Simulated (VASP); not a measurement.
VASP runs on Ba2Zn (space group I4/mmm) share one base input (PBEsol GGA, plane waves, VASP's PBE PAW potentials (set 64)) and change the settings named in each case.

INCAR:
```
ALGO  =  Normal
EDIFF  =  1E-6
ENCUT  =  300
GGA  =  PS
ISIF  =  2
ISMEAR  =  0
LASPH  =  .TRUE.
LCHARG  =  .FALSE.
LMAXMIX  =  4
LREAL  =  .FALSE.
LWAVE  =  .FALSE.
NELM  =  100
PREC  =  Accurate
SIGMA  =  0.2
SYSTEM  =  Ba2Zn
```

### KPOINTS
```
Automatic mesh
0
Gamma
8 8 8
0 0 0
```

### POSCAR
```
Ba2Zn
15.232240
 -0.1362537618   0.1362537618   0.5000000000
  0.1362537618  -0.1362537618   0.5000000000
  0.1362537618   0.1362537618  -0.5000000000
Ba Zn
2 1
Cart
  0.0000000000  -0.0000000000   0.6259800000
  0.0000000000  -0.0000000000   0.3740200000
  0.0000000000   0.0000000000   0.0000000000
```

POTCAR, in this order: Ba_sv Zn (PBE.64 set). Program: vasp_std.

| change | E(σ→0) (eV/atom) | pressure (GPa) | −TS (eV) |
|---|---|---|---|
| base run | -2.0617 | -1.05 | -0.0643 |
| GGA removed, POTCAR Ba_sv Zn (LDA.64 set) | -2.2077 | -1.97 | -0.0652 |
| GGA_COMPAT = .FALSE., LNONCOLLINEAR = .TRUE., LSORBIT = .TRUE., MAGMOM = 0.0 0.0 0.0 0.0 0.0 0.0 0.0 0.0 0.0, program vasp_ncl | [?] | [?] | [?] |
| KPOINTS 6×6×6 Γ-centred mesh | -2.0634 | -1.02 | -0.0588 |

**Question.** Fill in the missing entries.

**Answer.** 
- GGA_COMPAT = .FALSE., LNONCOLLINEAR = .TRUE., LSORBIT = .TRUE., MAGMOM = 0.0 0.0 0.0 0.0 0.0 0.0 0.0 0.0 0.0, program vasp_ncl, E(σ→0) (eV/atom): -2.1962
- GGA_COMPAT = .FALSE., LNONCOLLINEAR = .TRUE., LSORBIT = .TRUE., MAGMOM = 0.0 0.0 0.0 0.0 0.0 0.0 0.0 0.0 0.0, program vasp_ncl, pressure (GPa): -1.06
- GGA_COMPAT = .FALSE., LNONCOLLINEAR = .TRUE., LSORBIT = .TRUE., MAGMOM = 0.0 0.0 0.0 0.0 0.0 0.0 0.0 0.0 0.0, program vasp_ncl, −TS (eV): -0.0644

Energies of different potentials or functionals have different zeros.

The structure comes from a computed database's Ba2Zn entry (I4/mmm); how it stands against other phases isn't given here. The cell was not relaxed at this level.
